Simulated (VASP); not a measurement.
# NaScTe2 (P1) in VASP: single point with PBE

Aim: the single point of NaScTe2 with PBE.

Everything below comes from runs of VASP 6.6.1. Logs are shortened: lines on timing, memory, paths and dates and some standing lists are left out, and cuts for length are marked.

### Step 1. The structure

The typed cell holds 4 atoms: a = 4.202 Å, b = 4.213 Å, c = 7.933 Å, α = 75.25°, β = 106.26°, γ = 120.14°.

The cell was built by a generator and needn't be a form met in nature.

### Step 2. Single point, PBE

INCAR reads:

```
SYSTEM = NaScTe2
PREC = Accurate
ENCUT = 520
EDIFF = 1E-6
ISMEAR = 1
SIGMA = 0.1283
LREAL = .FALSE.
LASPH = .TRUE.
NELM = 60
ALGO = Fast
ISIF = 2
LWAVE = .FALSE.
LCHARG = .TRUE.
GGA = PE
LELF = .TRUE.
LVHAR = .TRUE.
NBANDS = 23
```

KPOINTS reads:

```
Automatic mesh
0
Gamma
  5 5 3
  0.5 0 0.5
```

POSCAR reads:

```
NaScTe2
1.0
    4.2018796200     -0.0085238400     -0.0322564900
   -2.1083217200      3.6475770000     -0.0247414900
   -2.1607936300      1.1347324900      7.5478924800
Na Sc Te
1 1 2
Direct
    0.9815140000      0.9505630000      0.0446270000
    0.5582450000      0.5260830000      0.4844680000
    0.2190590000      0.7486360000      0.7385040000
    0.7609650000      0.2463390000      0.2525260000
```

Potentials or basis: VASP PAW PBE potentials, release 64 (Na_pv, Sc_sv, Te).

Command:

```console
$ cat potpaw_PBE.64/Na_pv/POTCAR potpaw_PBE.64/Sc_sv/POTCAR potpaw_PBE.64/Te/POTCAR > POTCAR
$ mpirun -np 1 vasp_std > vasp.out
```

OUTCAR:

```text
SYSTEM = NaScTe2
   PREC = Accurate
   ENCUT = 520
   EDIFF = 1E-6
   ISMEAR = 1
   LREAL = .FALSE.
   LASPH = .TRUE.
   NELM = 60
   ISIF = 2
   GGA = PE

 ion  position               nearest neighbor table
   1  0.982  0.951  0.045-   4 2.83   4 2.86   4 2.99
   2  0.558  0.526  0.484-   3 2.80   4 2.91   4 2.96   4 3.11   3 3.22   3 3.30
   3  0.219  0.749  0.739-   2 2.80   2 3.22   2 3.30
   4  0.761  0.246  0.253-   1 2.83   1 2.86   2 2.91   2 2.96   1 2.99   2 3.11

  LATTYP: Found a triclinic cell.
 ALAT       =     7.2871035673
 B/A-ratio  =     0.5781622729
 C/A-ratio  =     1.9797797875
 COS(alpha) =     0.0053527654
 COS(beta)  =     0.4297111399
 COS(gamma) =     0.8667879898

  Lattice vectors:

 A1 = (   0.0147638200,  -7.2866301600,   0.0817394700)
 A2 = (   2.1083217200,  -3.6475770000,   0.0247414900)
 A3 = ( -10.5497890500,  -6.1348499900,   7.6941449300)

Analysis of symmetry for initial positions (statically):
=====================================================================
 Subroutine PRICEL returns:
 Original cell was already a primitive cell.

 Routine SETGRP: Setting up the symmetry group for a
 triclinic supercell.

 Subroutine GETGRP returns: Found  1 space group operations
 (whereof  1 operations were pure point group operations)
 out of a pool of  2 trial point group operations.

The static configuration has the point symmetry C_1 .

Analysis of symmetry for dynamics (positions and initial velocities):
=====================================================================
 Subroutine PRICEL returns:
 Original cell was already a primitive cell.

 Routine SETGRP: Setting up the symmetry group for a
 triclinic supercell.

 Subroutine GETGRP returns: Found  1 space group operations
 (whereof  1 operations were pure point group operations)
 out of a pool of  2 trial point group operations.

The dynamic configuration has the point symmetry C_1 .

 Subroutine INISYM returns: Found  1 space group operations
 (whereof  1 operations are pure point group operations),
 and found     1 'primitive' translations

----------------------------------------------------------------------------------------

                                     Primitive cell

  volume of cell :     115.4889

  direct lattice vectors                    reciprocal lattice vectors
     4.201879620 -0.008523840 -0.032256490     0.238634070  0.138254347  0.047530788
    -2.108321720  3.647577000 -0.024741490     0.000240149  0.274014447 -0.041125941
    -2.160793630  1.134732490  7.547892480     0.001020608  0.001489042  0.132555632

  length of vectors
     4.202012075  4.213128361  7.932674696     0.279856498  0.277083594  0.132567924

  position of ions in fractional coordinates (direct lattice)
     0.981514000  0.950563000  0.044627000
     0.558245000  0.526083000  0.484468000
     0.219059000  0.748636000  0.738504000
     0.760965000  0.246339000  0.252526000

  ion indices of the primitive-cell ions
   primitive index   ion index
                 1           1
                 2           2
                 3           3
                 4           4

----------------------------------------------------------------------------------------

 KPOINTS: Automatic mesh

Automatic generation of k-mesh.
 Grid dimensions read from file:
 generate k-points for:    5    5    3

 Generating k-lattice:

  Cartesian coordinates                     Fractional coordinates (reciprocal lattice)
     0.047726814  0.027650869  0.009506158     0.200000000 -0.000000000 -0.000000000
     0.000048030  0.054802889 -0.008225188    -0.000000000  0.200000000  0.000000000
     0.000340203  0.000496347  0.044185211     0.000000000  0.000000000  0.333333333

  Length of vectors
     0.055971300  0.055416719  0.044189308

  Shift w.r.t. Gamma in fractional coordinates (k-lattice)
     0.500000000  0.000000000  0.500000000

 Subroutine IBZKPT returns following result:
 ===========================================

 Found     38 irreducible k-points:

 Following reciprocal coordinates:
            Coordinates               Weight
  0.100000 -0.000000  0.166667      2.000000
  0.300000 -0.000000  0.166667      2.000000
  0.500000  0.000000  0.166667      2.000000
 -0.300000 -0.000000  0.166667      2.000000
 -0.100000 -0.000000  0.166667      2.000000
  0.100000  0.200000  0.166667      2.000000
[... 16 lines left out ...]
  0.500000 -0.200000  0.166667      2.000000
 -0.300000 -0.200000  0.166667      2.000000
 [... further k-points ...]
   k-points           NKPTS =     38   k-points in BZ     NKDIM =     38   number of bands    NBANDS=     23
   number of dos      NEDOS =    301   number of ions     NIONS =      4
   total plane-waves  NPLWV =  61440
   dimension x,y,z NGX =    32 NGY =   32 NGZ =   60
   dimension x,y,z NGXF=    64 NGYF=   64 NGZF=  120
   ions per type =               1   1   2
   NGX,Y,Z   is equivalent  to a cutoff of  12.66, 12.63, 12.57 a.u.
   NGXF,Y,Z  is equivalent  to a cutoff of  25.32, 25.25, 25.15 a.u.
 SYSTEM =  NaScTe2
   PREC   = accura    normal or accurate (medium, high low for compatibility)
   ISTART =      0    job   : 0-new  1-cont  2-samecut
   ICHARG =      2    charge: 1-file 2-atom 10-const
   ISPIN  =      1    spin polarized calculation?
   LNONCOLLINEAR =      F non collinear calculations
   LSORBIT =      F    spin-orbit coupling
   LASPH  =      T    aspherical Exc in radial PAW
   ENCUT  =  520.0 eV  38.22 Ry    6.18 a.u.   7.81  7.83 14.75*2*pi/ulx,y,z
   NELM   =     60;   NELMIN=  2; NELMDL= -5     # of ELM steps
   EDIFF  = 0.1E-05   stopping-criterion for ELM
   LREAL  =      F    real-space projection
   EDIFFG = 0.1E-04   stopping-criterion for IOM
   NSW    =      0    number of steps for IOM
   IBRION =     -1    ionic relax: 0-MD 1-quasi-New 2-CG
   NFREE  =      0    steps in history (QN), initial steepest desc. (CG)
   ISIF   =      2    stress and relaxation
   ISYM   =      2    0-nonsym 1-usesym 2-fastsym
   POTIM  = 0.5000    time-step for ionic-motion
   TEBEG  =    0.0;   TEEND  =   0.0 temperature during run
   PSTRESS=    0.0 pullay stress
   NELECT =      30.0000    total number of electrons
   NUPDOWN=      -1.0000    fix difference up-down
   EMIN   =  10.00;   EMAX   =-10.00  energy-range for DOS
   EFERMI =   0.00;   METHOD = LEGACY
   ISMEAR =     1;   SIGMA  =   0.13  broadening in eV -4-tet -1-fermi 0-gaus
   EFERMI_NEDOS =   21; number of points for ismear=-14 and -15
   IALGO  =     68    algorithm
   IMIX   =      4    mixing-type and parameters
     AMIX     =   0.40;   BMIX     =  1.00
     AMIX_MAG =   1.60;   BMIX_MAG =  1.00
  volume/ion in A,a.u.               =      28.87       194.84
  Fermi-wavevector in a.u.,A,eV,Ry     =   1.044564  1.973940 14.845512  1.091114
  Thomas-Fermi vector in A             =   2.179322
   LORBIT       =      0    0 simple, 1 ext, 2 COOP (PROOUT), +10 PAW based schemes
   GGA     = PE    functional components
   LHFCALC =     F    Hartree Fock is set to
   AEXX    =    0.0000 exact exchange contribution
   IVDW    =     0    specifies the selected vdW correction
   LEPSILON=     F    determine dielectric tensor
   LRPA    =     F    only Hartree local field effects (RPA)
 non-spin polarized calculation
 RMM-DIIS sequential band-by-band and
 Methfessel and Paxton  Order N= 1 SIGMA  =   0.13
  energy-cutoff  :      520.00
  volume of cell :      115.49
 maximum number of plane-waves:      3128
   NGX = 15   NGY = 15   NGZ = 29

 number of electron      30.0000007 magnetization

 Free energy of the ion-electron system (eV)
  ---------------------------------------------------
  ext. energy  EPLUGINS =         0.00000000
  ---------------------------------------------------
  free energy    TOTEN  =       -18.10392121 eV

  energy without entropy =      -18.10460609  energy(sigma->0) =      -18.10414951

 E-fermi :   4.1781     XC(G=0):  -8.9034

 val. band max:        4.0964597231   @ k =  -0.1000  -0.0000   0.1667
 cond. band min:       4.6689302227   @ k =   0.5000  -0.0000   0.5000
 fundamental gap:      0.5724704995
 Fermi energy:         4.1780989343

 k-point     1 :       0.1000   -0.0000    0.1667
  band No.  band energies     occupation
      1     -46.1546      2.00000
      2     -24.7699      2.00000
      3     -24.7654      2.00000
      4     -24.6942      2.00000
      5     -19.7451      2.00000
      6     -19.7401      2.00000
[... 15 lines left out ...]
     22       8.9282      0.00000
     23      10.3690      0.00000

 k-point     2 :       0.3000   -0.0000    0.1667
  band No.  band energies     occupation
      1     -46.1538      2.00000
      2     -24.7777      2.00000
      3     -24.7689      2.00000
      4     -24.6960      2.00000
      5     -19.7475      2.00000
      6     -19.7424      2.00000
[... 15 lines left out ...]
     22       8.9822      0.00000
     23      10.0527      0.00000

 k-point     3 :       0.5000    0.0000    0.1667
  band No.  band energies     occupation
      1     -46.1534      2.00000
      2     -24.7833      2.00000
      3     -24.7708      2.00000
      4     -24.6965      2.00000
      5     -19.7498      2.00000
      6     -19.7439      2.00000
[... 15 lines left out ...]
     22       8.4483      0.00000
     23       9.5660      0.00000
[... 495 lines left out ...]
 k-point    23 :       0.5000   -0.2000    0.1667
  band No.  band energies     occupation
      1     -46.1534      2.00000
      2     -24.7819      2.00000
      3     -24.7729      2.00000
      4     -24.6958      2.00000
      5     -19.7489      2.00000
      6     -19.7453      2.00000
[... 15 lines left out ...]
     22       8.6724      0.00000
     23      10.0355      0.00000

 k-point    24 :      -0.3000   -0.2000    0.1667
  band No.  band energies     occupation
      1     -46.1534      2.00000
      2     -24.7795      2.00000
      3     -24.7753      2.00000
      4     -24.6959      2.00000
      5     -19.7507      2.00000
      6     -19.7433      2.00000
[... 15 lines left out ...]
     22       8.8555      0.00000
     23       9.9396      0.00000

 [... further k-points ...]

------------------------ aborting loop because EDIFF is reached ----------------------------------------

  FORCE on cell =-STRESS in cart. coord.  units (eV):
  Direction    XX          YY          ZZ          XY          YZ          ZX
  --------------------------------------------------------------------------------------
  -------------------------------------------------------------------------------------
  Total        0.5283597      0.9567983     -0.8448117     -0.3880544      0.2568935      0.3351529
  in kB        7.3299319     13.2736581    -11.7200679     -5.3834767      3.5638820      4.6495744
  external PRESSURE =       2.9611740 kB  Pullay stress =       0.0000000 kB

 VOLUME and BASIS-vectors are now :
 -----------------------------------------------------------------------------
  energy-cutoff  :      520.00
  volume of cell :      115.49
      direct lattice vectors                 reciprocal lattice vectors
     4.201879620 -0.008523840 -0.032256490     0.238634070  0.138254347  0.047530788
    -2.108321720  3.647577000 -0.024741490     0.000240149  0.274014447 -0.041125941
    -2.160793630  1.134732490  7.547892480     0.001020608  0.001489042  0.132555632

 POSITION                                       TOTAL-FORCE (eV/Angst)
 -----------------------------------------------------------------------------------
      2.02368      3.50953      0.28166         0.141900      0.188623     -1.001497
      0.18969      2.46391      3.62569        -0.521768     -0.223236      0.669335
     -2.25366      3.56684      5.54856         0.415344      0.186340     -0.854026
      2.13246      1.17860      1.87540        -0.035476     -0.151727      1.186187
 -----------------------------------------------------------------------------------
    total drift:                                0.001148      0.000158     -0.001371

  FREE ENERGIE OF THE ION-ELECTRON SYSTEM (eV)
  ---------------------------------------------------
  free  energy   TOTEN  =       -18.1039212148 eV

  energy  without entropy=      -18.1046060899  energy(sigma->0) =      -18.10414951
```

It took 98 s on 1 thread of Intel Xeon Platinum 8375C at 2.90GHz (Ice Lake), shared host; peak memory 0.3 GiB.

What came out:

```
Free energy            : -18.1039 eV
Pressure               : 0.3 GPa
Largest force          : 1.196 eV/Å
Band gap on the k mesh : 0.57 eV, indirect (least direct gap 1.24 eV)
```

Forces on the atoms (eV/Å):
```
Na   0.142  0.189 -1.001
Sc  -0.522 -0.223  0.669
Te   0.415  0.186 -0.854
Te  -0.035 -0.152  1.186
```

Levels at points of the mesh, in eV from the valence-band top:
| k point | band 11 | band 12 | band 13 | band 14 | band 15 | band 16 | band 17 | band 18 | band 19 | band 20 |
| --- | --- | --- | --- | --- | --- | --- | --- | --- | --- | --- |
| (0.50, 0.00, 0.50) | -3.28 | -1.92 | -1.85 | -1.56 | -0.78 | 0.57 | 1.91 | 2.08 | 2.76 | 2.88 |

Caveat: spin-orbit coupling is left out, which moves the levels of the heavy elements; forces of over 1 eV/Å show positions far from the minimum, so gaps and moduli don't describe the material at rest. A k mesh can miss the band edges.
